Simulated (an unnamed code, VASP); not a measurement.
# AlIn3N4 (random alloy of the wurtzite AlN-InN line, x = 0.75) in two plane-wave programs

One calculation is typed for both programs; each brings its own data sets. How far apart do they land? Of the first pair: The structure shown is the start of the unnamed-code relaxation below; VASP solves that cell, so the two are compared at the walk's first step.

Program: the unnamed code. Level of theory: plane waves, with VASP 6.6.1 beside it; PBE. Results are calculated unless marked as measured.

### 1. Set-up

The cell holds 72 atoms: 9 Al, 36 N and 27 In. Its edges and angles: a = 10.402 Å, b = 10.403 Å, c = 11.195 Å, α = 90.0°, β = 90.0°, γ = 120.0°. It derives from AlN (wurtzite AlN-InN), repeated 3×3×2. Wurtzite AlN-InN: 72 atoms, 27 of 36 Al sites given to In at random, cell and internal coordinates interpolated linearly between the end members (Vegard's rule); (so at first; earlier steps may have moved the atoms), displaced by a Gaussian of 0.02 A. Lattice constants are starting values near those of PBE.

As a file:

```cif
data_structure
_symmetry_space_group_name_H-M 'P 1'
_symmetry_Int_Tables_number 1
_cell_length_a 10.4025
_cell_length_b 10.4025
_cell_length_c 11.1950
_cell_angle_alpha 90.000
_cell_angle_beta 90.000
_cell_angle_gamma 120.000
_cell_volume 1049.13
loop_
_atom_site_label
_atom_site_type_symbol
_atom_site_fract_x
_atom_site_fract_y
_atom_site_fract_z
_atom_site_occupancy
Al1 Al 0.00244 0.99864 0.99906 1
Al2 Al 0.11184 0.22353 0.74803 1
Al3 Al 0.00097 0.33182 0.99978 1
Al4 Al 0.99811 0.33385 0.50297 1
Al5 Al 0.11136 0.89019 0.25150 1
Al6 Al 0.66784 0.00031 0.00014 1
Al7 Al 0.77448 0.21682 0.25186 1
Al8 Al 0.66627 0.99974 0.50003 1
Al9 Al 0.77761 0.55506 0.25238 1
N10 N 0.11001 0.22414 0.05639 1
N11 N 0.00115 0.00325 0.30682 1
N12 N 0.10881 0.22184 0.55893 1
N13 N 0.00320 0.00200 0.81140 1
N14 N 0.10901 0.55496 0.06145 1
N15 N 0.99763 0.33184 0.31048 1
N16 N 0.11232 0.55513 0.55891 1
N17 N 0.99899 0.33376 0.81425 1
N18 N 0.10917 0.88635 0.05988 1
N19 N 0.00211 0.66730 0.31208 1
N20 N 0.11109 0.88997 0.56036 1
N21 N 0.99571 0.66346 0.80960 1
N22 N 0.44022 0.22154 0.06198 1
N23 N 0.33315 0.00041 0.31123 1
N24 N 0.44531 0.22249 0.56252 1
N25 N 0.33258 0.00094 0.81064 1
N26 N 0.44529 0.55456 0.06269 1
N27 N 0.33448 0.33498 0.30880 1
N28 N 0.44599 0.55743 0.55896 1
N29 N 0.33146 0.33581 0.81123 1
N30 N 0.44616 0.88477 0.06271 1
N31 N 0.33479 0.66627 0.30942 1
N32 N 0.44382 0.89004 0.55846 1
N33 N 0.33410 0.66860 0.81184 1
N34 N 0.77922 0.22274 0.06172 1
N35 N 0.67136 0.00098 0.31032 1
N36 N 0.77505 0.22107 0.55872 1
N37 N 0.66743 0.00219 0.81088 1
N38 N 0.78232 0.56117 0.06006 1
N39 N 0.66687 0.33484 0.30993 1
N40 N 0.78014 0.55531 0.55940 1
N41 N 0.66781 0.33591 0.81116 1
N42 N 0.77532 0.89023 0.06125 1
N43 N 0.66763 0.66542 0.31399 1
N44 N 0.77482 0.88640 0.56399 1
N45 N 0.66417 0.66392 0.81206 1
In46 In 0.11362 0.22053 0.25057 1
In47 In 0.99895 0.99915 0.50203 1
In48 In 0.10934 0.55467 0.24877 1
In49 In 0.11155 0.55931 0.75009 1
In50 In 0.00092 0.66804 0.00054 1
In51 In 0.99994 0.66945 0.50092 1
In52 In 0.11497 0.89226 0.75390 1
In53 In 0.33461 0.00195 0.00056 1
In54 In 0.44573 0.22391 0.24960 1
In55 In 0.33385 0.00026 0.49880 1
In56 In 0.44695 0.22263 0.74933 1
In57 In 0.33272 0.33343 0.99889 1
In58 In 0.44587 0.55686 0.24804 1
In59 In 0.33286 0.33341 0.49755 1
In60 In 0.44366 0.55264 0.74993 1
In61 In 0.33243 0.66495 0.00228 1
In62 In 0.44795 0.88964 0.24786 1
In63 In 0.33158 0.66789 0.50142 1
In64 In 0.44604 0.88899 0.74967 1
In65 In 0.77793 0.22156 0.75088 1
In66 In 0.66877 0.32912 0.99884 1
In67 In 0.66457 0.33403 0.50090 1
In68 In 0.77913 0.55609 0.75050 1
In69 In 0.67156 0.66913 0.00118 1
In70 In 0.78050 0.89121 0.24928 1
In71 In 0.66215 0.66276 0.49705 1
In72 In 0.77566 0.88591 0.75199 1
```

### 2. The unnamed code: relaxation, PBE

The unnamed code runs on its default PAW (the set named soft_2) files.

The two programs are compared at the cell with which this relaxation starts, whose forces are those of its first step.

Contents of input.yaml:

```yaml
crystal:
  lattice:
    - [10.4025, 0.0, 0.0]
    - [-5.20125, 9.00883, 0.0]
    - [0.0, 0.0, 11.195]
  atoms:
    - { symbol: Al, position: [0.00244, 0.99864, 0.99906] }
    - { symbol: "N", position: [0.11001, 0.22414, 0.05639] }
    - { symbol: In, position: [0.11362, 0.22053, 0.25057] }
    - { symbol: "N", position: [0.00114, 0.00325, 0.30682] }
    - { symbol: In, position: [0.99895, 0.99915, 0.50203] }
    - { symbol: "N", position: [0.10881, 0.22184, 0.55893] }
    - { symbol: Al, position: [0.11184, 0.22352, 0.74803] }
    - { symbol: "N", position: [0.0032, 0.002, 0.8114] }
    - { symbol: Al, position: [0.00097, 0.33182, 0.99978] }
    - { symbol: "N", position: [0.10901, 0.55496, 0.06145] }
    - { symbol: In, position: [0.10934, 0.55467, 0.24877] }
    - { symbol: "N", position: [0.99763, 0.33184, 0.31048] }
    - { symbol: Al, position: [0.99811, 0.33385, 0.50297] }
    - { symbol: "N", position: [0.11232, 0.55513, 0.55891] }
    - { symbol: In, position: [0.11155, 0.55931, 0.75009] }
    - { symbol: "N", position: [0.99899, 0.33376, 0.81425] }
    - { symbol: In, position: [0.00092, 0.66804, 0.00054] }
    - { symbol: "N", position: [0.10917, 0.88635, 0.05988] }
    - { symbol: Al, position: [0.11136, 0.89019, 0.2515] }
    - { symbol: "N", position: [0.00211, 0.6673, 0.31208] }
    - { symbol: In, position: [0.99994, 0.66945, 0.50092] }
    - { symbol: "N", position: [0.11108, 0.88997, 0.56036] }
    - { symbol: In, position: [0.11497, 0.89226, 0.7539] }
    - { symbol: "N", position: [0.99571, 0.66346, 0.8096] }
    - { symbol: In, position: [0.33461, 0.00195, 0.00056] }
    - { symbol: "N", position: [0.44022, 0.22154, 0.06198] }
    - { symbol: In, position: [0.44573, 0.22391, 0.2496] }
    - { symbol: "N", position: [0.33315, 0.00041, 0.31123] }
    - { symbol: In, position: [0.33385, 0.00026, 0.4988] }
    - { symbol: "N", position: [0.44531, 0.22249, 0.56252] }
    - { symbol: In, position: [0.44696, 0.22263, 0.74933] }
    - { symbol: "N", position: [0.33258, 0.00094, 0.81064] }
    - { symbol: In, position: [0.33272, 0.33343, 0.99889] }
    - { symbol: "N", position: [0.44529, 0.55456, 0.06269] }
    - { symbol: In, position: [0.44588, 0.55687, 0.24804] }
    - { symbol: "N", position: [0.33448, 0.33498, 0.3088] }
    - { symbol: In, position: [0.33286, 0.33341, 0.49755] }
    - { symbol: "N", position: [0.44599, 0.55743, 0.55896] }
    - { symbol: In, position: [0.44366, 0.55264, 0.74993] }
    - { symbol: "N", position: [0.33147, 0.33582, 0.81123] }
    - { symbol: In, position: [0.33243, 0.66495, 0.00228] }
    - { symbol: "N", position: [0.44616, 0.88476, 0.06271] }
    - { symbol: In, position: [0.44795, 0.88964, 0.24786] }
    - { symbol: "N", position: [0.33479, 0.66627, 0.30942] }
    - { symbol: In, position: [0.33158, 0.66789, 0.50142] }
    - { symbol: "N", position: [0.44382, 0.89004, 0.55846] }
    - { symbol: In, position: [0.44604, 0.88899, 0.74967] }
    - { symbol: "N", position: [0.3341, 0.6686, 0.81184] }
    - { symbol: Al, position: [0.66784, 0.00031, 0.00014] }
    - { symbol: "N", position: [0.77922, 0.22274, 0.06172] }
    - { symbol: Al, position: [0.77448, 0.21682, 0.25186] }
    - { symbol: "N", position: [0.67136, 0.00098, 0.31032] }
    - { symbol: Al, position: [0.66627, 0.99974, 0.50003] }
    - { symbol: "N", position: [0.77505, 0.22107, 0.55872] }
    - { symbol: In, position: [0.77793, 0.22156, 0.75088] }
    - { symbol: "N", position: [0.66743, 0.00219, 0.81088] }
    - { symbol: In, position: [0.66877, 0.32912, 0.99884] }
    - { symbol: "N", position: [0.78232, 0.56117, 0.06006] }
    - { symbol: Al, position: [0.77761, 0.55505, 0.25238] }
    - { symbol: "N", position: [0.66687, 0.33484, 0.30993] }
    - { symbol: In, position: [0.66457, 0.33403, 0.5009] }
    - { symbol: "N", position: [0.78014, 0.55531, 0.5594] }
    - { symbol: In, position: [0.77913, 0.55609, 0.7505] }
    - { symbol: "N", position: [0.66781, 0.33591, 0.81116] }
    - { symbol: In, position: [0.67156, 0.66913, 0.00118] }
    - { symbol: "N", position: [0.77532, 0.89023, 0.06125] }
    - { symbol: In, position: [0.7805, 0.89121, 0.24928] }
    - { symbol: "N", position: [0.66763, 0.66542, 0.31399] }
    - { symbol: In, position: [0.66215, 0.66276, 0.49705] }
    - { symbol: "N", position: [0.77482, 0.8864, 0.56399] }
    - { symbol: In, position: [0.77566, 0.88591, 0.75199] }
    - { symbol: "N", position: [0.66417, 0.66392, 0.81206] }
kpoints:
  mp_grid: { grid: [2, 2, 1] }
hamiltonian:
  xc: pbe
scf:
  occupations: { method: fermi_dirac, width: 0.025 }
output:
  forces: true
relax:
  f_tol: 0.04
  max_steps: 150
  cell: {}
```

The run is started by

```sh
dft run input.yaml --threads 4 --pin off --max-ram 8192MiB --backend cpu --events-out ev --progress --plain --runs-dir out
```

Numbers of over 12 decimals in the logs are rounded to 6 here.

The log of the run:

```text
Engine: dft, aarch64-unknown-linux-gnu
Pseudopotentials: kind: paw
Pseudopotential: Al, paw, valence charge 3, recommended cutoff 420 eV (normal), Al.paw
Pseudopotential: N, paw, valence charge 5, recommended cutoff 420 eV (normal), N.paw
Pseudopotential: In, paw, valence charge 13, recommended cutoff 420 eV (normal), In.paw
Functional definition: PBE
  parameter kappa = 0.804
  parameter beta = 0.066725
  exchange = pbe_x(kappa = kappa, mu = beta*pi^2/3)
  correlation = pbe_c(beta = beta)
Crystal: 72 atoms, lattice volume = 1049.132 Å³
Basis set: ecut = 420 eV, 20563 PW (Γ), exchange–correlation on 144×144×150 points (8 copies of the dense FFT grid, shifted against one another)
Bands: 351, of which v1, the nominal top of the filled ones, is band 279 counted from 1 (278 counted from 0)
Symmetry: 1 space group operations
Space group: P1 (ITA 1), of the structure as read, at distance tolerance 1.0e-4 Å
k-points: 4
Non-local potential: Al, projectors of the file, l = 0: 2, l = 1: 2, l = 2: 1
Non-local potential: N, projectors of the file, l = 0: 2, l = 1: 2, l = 2: 1
Non-local potential: In, projectors of the file, l = 0: 2, l = 1: 2, l = 2: 2, l = 3: 2
PAW form: soft (Blöchl's): semilocal exchange-correlation on the pseudo side does not see the compensation charge
PAW one-centre angular grid: Al, 110 points (default); XC on 64 Gauss nodes
PAW one-centre angular grid: N, 110 points (default); XC on 64 Gauss nodes
PAW one-centre angular grid: In, 590 points (default); XC on 64 Gauss nodes
Initial density: superposition of atomic densities (neutral atoms: chi_scale 0, normalization atom), corrected by the library's trained network
Initial wavefunctions: pseudopotential atomic-orbital guess
Functional: x = pbe(κ = 0.804, μ = 0.219515), c = pbe(β = 0.066725)
SCF iter   1: F=—  HF=-169809.317141 eV  |F-HF|=—  |Δ(HF+E_count)|=         —  Δρ=2.18e-3  dr2=6.00e-2  ethr=1.77e-3  ⟨swp⟩=6.0  Hψ=5297  notcnv=0  defer=26
preconditioner: auto → Resta (q_TF=auto, 2.456 Å⁻¹)  ε∞=4.5  [insulator: Δε(μ)=0.312 eV  Ē_g=14.538 eV  σ=0.025 eV  W_gap=1.00  n_scr=242 (ndim 8)  ℏωp=27.1 eV  f_vac=0.003  D(μ)=0.10/eV (n_scr^D=0)  ε∞_Penn≈4.5]
SCF iter   2: F=—  HF=-169809.319469 eV  |F-HF|=—  |Δ(HF+E_count)|=   2.33e-3  Δρ=9.49e-4  dr2=1.21e-2  ethr=1.07e-5  ⟨swp⟩=2.2  Hψ=2717  notcnv=0  defer=248
SCF iter   3: F=—  HF=-169809.319306 eV  |F-HF|=—  |Δ(HF+E_count)|=   1.63e-4  Δρ=1.94e-4  dr2=5.51e-4  ethr=2.16e-6  ⟨swp⟩=2.0  Hψ=1570  notcnv=0  defer=248
SCF iter   4: F=—  HF=-169809.319322 eV  |F-HF|=—  |Δ(HF+E_count)|=   1.59e-5  Δρ=5.18e-5  dr2=4.03e-5  ethr=9.88e-8  ⟨swp⟩=2.0  Hψ=1570  notcnv=0  defer=248
SCF iter   5: F=—  HF=-169809.318744 eV  |F-HF|=—  |Δ(HF+E_count)|=   5.78e-4  Δρ=2.05e-5  dr2=3.86e-6  ethr=7.23e-9  ⟨swp⟩=2.0  Hψ=2254  notcnv=0  defer=248
SCF iter   6: F=—  HF=-169809.318746 eV  |F-HF|=—  |Δ(HF+E_count)|=   2.18e-6  Δρ=3.87e-6  dr2=1.76e-7  ethr=6.92e-10  ⟨swp⟩=3.0  Hψ=2682  notcnv=0  defer=248
SCF iter   7: F=-169809.318747 eV  HF=-169809.318747 eV  |F-HF|=1.15e-8  |Δ(HF+E_count)|=   1.07e-7  Δρ=1.16e-6  dr2=1.55e-8  ethr=1.79e-11  ⟨swp⟩=3.5  Hψ=3665  notcnv=0
SCF 1 converged in 7 iterations: F = -169809.318747 eV  dr2 = 1.55e-8
  greatest PAW one-centre occupation: 0.984 electrons in one spin orbital (limit 2), on the In atom at site 16 (counted from 0), in its partial waves of l = 2
relax step   1: F+E_penalty+E_count = -169809.31874654 eV  Δ(F+E_penalty+E_count) = +0.000e0 eV  max|allowed force component| = 2.698e0 eV/Å  Δτ_max = 0.0000 Å  P = +2.883 GPa  Ω = 1049.132 Å³  (7 SCF iters, dr2 threshold 1.00e-7 eV, accepted)
Crystal: 72 atoms, lattice volume = 1067.528 Å³
Basis set: ecut = 420 eV, 20901 PW (Γ), exchange–correlation on 144×144×150 points (8 copies of the dense FFT grid, shifted against one another)
Initial density: handed on by an earlier stage of this run
Initial wavefunctions: those handed on with the density
iter 1 solved again at ethr=4.06e-4 eV; its pass at ethr=3.10e-3 eV (dr2=2.26e0 eV) is discarded
SCF iter   1: F=—  HF=-169817.295193 eV  |F-HF|=—  |Δ(HF+E_count)|=         —  Δρ=1.29e-2  dr2=2.29e0  ethr=4.06e-4  ⟨swp⟩=4.8  Hψ=6419  notcnv=0
preconditioner: auto → Resta (q_TF=auto, 2.449 Å⁻¹)  ε∞=4.5  [insulator: Δε(μ)=0.229 eV  Ē_g=14.423 eV  σ=0.025 eV  W_gap=0.98  n_scr=242 (ndim 8)  ℏωp=26.8 eV  f_vac=0.005  D(μ)=0.47/eV (n_scr^D=0)  ε∞_Penn≈4.5]
SCF iter   2: F=—  HF=-169816.857920 eV  |F-HF|=—  |Δ(HF+E_count)|=   4.37e-1  Δρ=6.31e-3  dr2=5.98e-1  ethr=4.06e-4  ⟨swp⟩=5.2  Hψ=1749  notcnv=0
SCF iter   3: F=—  HF=-169816.743187 eV  |F-HF|=—  |Δ(HF+E_count)|=   1.15e-1  Δρ=8.41e-4  dr2=6.95e-3  ethr=1.07e-4  ⟨swp⟩=4.8  Hψ=2349  notcnv=0  defer=68
SCF iter   4: F=—  HF=-169816.744303 eV  |F-HF|=—  |Δ(HF+E_count)|=   1.12e-3  Δρ=2.31e-4  dr2=8.64e-4  ethr=1.25e-6  ⟨swp⟩=2.8  Hψ=2386  notcnv=0  defer=69
[...]
atom  32  N     -0.00110239     0.00073526    -0.00191546
  atom  33  In     0.00003271    -0.00017959     0.00118775
  atom  34  N     -0.00042401    -0.00047892    -0.00110358
  atom  35  In     0.00147832     0.00033104    -0.00027638
  atom  36  N      0.00124505     0.00087066     0.00130604
  atom  37  In    -0.00021601    -0.00050083    -0.00108911
  atom  38  N     -0.00255776     0.00067520    -0.00000816
  atom  39  In     0.00049272     0.00080765     0.00118819
  atom  40  N      0.00004826     0.00078586    -0.00124923
  atom  41  In     0.00067785     0.00099552     0.00186305
  atom  42  N     -0.00169964    -0.00123274    -0.00084459
  atom  43  In     0.00159963     0.00010329     0.00092210
  atom  44  N      0.00101071     0.00000914     0.00156961
  atom  45  In    -0.00059013     0.00007721    -0.00094470
  atom  46  N     -0.00129602    -0.00053052     0.00016310
  atom  47  In     0.00154982     0.00050971     0.00252459
  atom  48  N      0.00073830    -0.00063499    -0.00205543
  atom  49  Al    -0.00194678    -0.00281431    -0.00345876
  atom  50  N     -0.00096708     0.00225832    -0.00020219
  atom  51  Al    -0.00105205    -0.00060146     0.00028401
  atom  52  N     -0.00034328    -0.00106729     0.00255718
  atom  53  Al     0.00036621    -0.00297453    -0.00321132
  atom  54  N     -0.00167601     0.00157553     0.00145977
  atom  55  In    -0.00036235     0.00072798    -0.00024864
[...]
atom  65  In    -0.00058875     0.00206732     0.00254085
  atom  66  N      0.00089080    -0.00076601    -0.00093241
  atom  67  In    -0.00081263    -0.00178811     0.00120127
  atom  68  N      0.00036263    -0.00012620    -0.00007809
  atom  69  In    -0.00033206    -0.00047530     0.00037727
  atom  70  N      0.00037422    -0.00080654    -0.00011245
  atom  71  In    -0.00048527    -0.00081039     0.00132305
  atom  72  N     -0.00129807    -0.00087955    -0.00187856
  max |Σ_I F_I| component: 7.25e-5 eV/Å
--- Stress (GPa, compression-positive) ---
        0.004291      -0.001111       0.001538
       -0.001114      -0.004235       0.001855
        0.001539       0.001855      -0.003148
  P = ⅓ Tr σ = -0.0010 GPa (-0.010 kbar)
--- Relaxed structure (5 steps of the walk, 5 accepted, 1 SCFs on fresh bases) ---
  F+E_penalty+E_count = -169818.41826092 eV   max|allowed force component| = 3.460e-3 eV/Å   (the final SCF, on the basis selected at the relaxed cell)
  cell:  # Å, volume = 1044.7448 Å³
    - [10.399824, 0.00259797, 0.00117395]
    - [-5.197662, 8.994028, 0.00570176]
    - [0.00126338, 0.00781481, 11.167798]
  atoms:
    - { symbol: Al, position: [-0.00228462, 1.007908, 0.999576] }
    - { symbol: N, position: [0.089485, 0.211057, 0.053086] }
    - { symbol: In, position: [0.102106, 0.216955, 0.247177] }
    - { symbol: N, position: [0.00934176, -0.010070, 0.308595] }
    - { symbol: In, position: [0.998071, 1.006090, 0.501694] }
    - { symbol: N, position: [0.093205, 0.230580, 0.579092] }
    - { symbol: Al, position: [0.104186, 0.221837, 0.756228] }
    - { symbol: N, position: [0.010122, 0.022265, 0.824131] }
    - { symbol: Al, position: [-0.00513056, 0.320111, 1.001573] }
    - { symbol: N, position: [0.097612, 0.526984, 0.055527] }
    - { symbol: In, position: [0.099733, 0.545343, 0.250957] }
    - { symbol: N, position: [0.979385, 0.318448, 0.326475] }
    - { symbol: Al, position: [0.991818, 0.323853, 0.501359] }
    - { symbol: N, position: [0.094925, 0.530564, 0.551690] }
    - { symbol: In, position: [0.104948, 0.543764, 0.750197] }
    - { symbol: N, position: [1.007456, 0.320461, 0.827738] }
    - { symbol: In, position: [-4.896483460877331e-5, 0.667287, 0.00947576] }
    - { symbol: N, position: [0.097266, 0.902769, 0.068847] }
    - { symbol: Al, position: [0.103536, 0.888322, 0.243339] }
    - { symbol: N, position: [-0.00828418, 0.678011, 0.291616] }
    - { symbol: In, position: [0.999787, 0.666043, 0.489404] }
    - { symbol: N, position: [0.108465, 0.887994, 0.563250] }
    - { symbol: In, position: [0.108863, 0.893478, 0.756447] }
    - { symbol: N, position: [1.002302, 0.666396, 0.816087] }
    - { symbol: In, position: [0.331637, -0.00190164, 0.00636341] }
    - { symbol: N, position: [0.445523, 0.225798, 0.059343] }
    - { symbol: In, position: [0.447743, 0.223573, 0.251732] }
    - { symbol: N, position: [0.308524, -0.013969, 0.297742] }
    - { symbol: In, position: [0.331941, -0.00247944, 0.493643] }
    - { symbol: N, position: [0.447899, 0.223994, 0.554319] }
    - { symbol: In, position: [0.444153, 0.223048, 0.749705] }
    - { symbol: N, position: [0.334221, -0.000735971, 0.813278] }
    - { symbol: In, position: [0.321065, 0.326434, 0.995216] }
    - { symbol: N, position: [0.443790, 0.553049, 0.056544] }
    - { symbol: In, position: [0.447113, 0.553416, 0.249556] }
    - { symbol: N, position: [0.326645, 0.329008, 0.313164] }
    - { symbol: In, position: [0.320791, 0.329681, 0.507061] }
    - { symbol: N, position: [0.445964, 0.557385, 0.558815] }
    - { symbol: In, position: [0.442814, 0.553545, 0.751468] }
    - { symbol: N, position: [0.309501, 0.320832, 0.799931] }
    - { symbol: In, position: [0.332323, 0.668359, 0.000582796] }
    - { symbol: N, position: [0.472002, 0.902356, 0.057050] }
    - { symbol: In, position: [0.452249, 0.896389, 0.250878] }
    - { symbol: N, position: [0.330946, 0.666611, 0.306894] }
    - { symbol: In, position: [0.331590, 0.668224, 0.500893] }
    - { symbol: N, position: [0.470115, 0.904806, 0.550887] }
    - { symbol: In, position: [0.454342, 0.896237, 0.748840] }
    - { symbol: N, position: [0.331633, 0.669469, 0.806676] }
    - { symbol: Al, position: [0.679268, 0.00816687, 0.00494675] }
[...]
- { symbol: Al, position: [0.784887, 0.223560, 0.251333] }
[...]
- { symbol: Al, position: [0.674492, 1.009159, 0.495274] }
[...]
- { symbol: In, position: [0.784888, 0.220268, 0.750376] }
[...]
- { symbol: In, position: [0.676188, 0.329195, 1.009938] }
    - { symbol: N, position: [0.776742, 0.554573, 0.076679] }
    - { symbol: Al, position: [0.783404, 0.557346, 0.246059] }
    - { symbol: N, position: [0.693055, 0.344223, 0.292705] }
    - { symbol: In, position: [0.675424, 0.330478, 0.490636] }
    - { symbol: N, position: [0.777790, 0.554430, 0.557088] }
    - { symbol: In, position: [0.779614, 0.555350, 0.749518] }
    - { symbol: N, position: [0.669843, 0.331413, 0.814650] }
    - { symbol: In, position: [0.673709, 0.674252, 0.00431337] }
    - { symbol: N, position: [0.790989, 0.912075, 0.050202] }
    - { symbol: In, position: [0.782945, 0.894429, 0.246798] }
    - { symbol: N, position: [0.680029, 0.658508, 0.300049] }
    - { symbol: In, position: [0.669523, 0.671959, 0.495210] }
    - { symbol: N, position: [0.766566, 0.901704, 0.555488] }
    - { symbol: In, position: [0.782240, 0.899407, 0.753730] }
    - { symbol: N, position: [0.669881, 0.670551, 0.810764] }
```

It took 3 min on 4 threads of Arm Neoverse V2, shared host; peak memory 6.5 GiB.

(Continued in part 2 of 2.)

[Lines on the potential files, build, host, timing and source positions are cut from VASP's logs without a mark.]

[Logs are printed without paths, hosts, clocks, repeated set-up lines and the standing remarks that a program may print on its own settings, such as how far it seeks lower states.]

[Hosts, paths, dates, database ids (printed as entryN), source tags and the programs' standing remarks are cut or masked in the printed files.]

[VASP runs that did not converge can be left out without a line of their own.]
